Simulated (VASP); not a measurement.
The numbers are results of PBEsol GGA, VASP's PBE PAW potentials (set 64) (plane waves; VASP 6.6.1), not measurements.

Gaps are without spin-orbit coupling.

| Item | Result |
|---|---|
| volume per atom | 13.39 Å³/atom |
| band gap (over mesh and band path) | 0.31 eV |
| smallest direct gap (over mesh and band path) | 0.31 eV |

Problem. Which relaxed crystal gives these values?
A. KTaO3, Pm-3m (221)
B. InGaN2, P3m1 (156)
C. SrO, Fm-3m (225)
D. Al3GaN4, P-43m (215)

Solution. B, InGaN2, P3m1 (156)
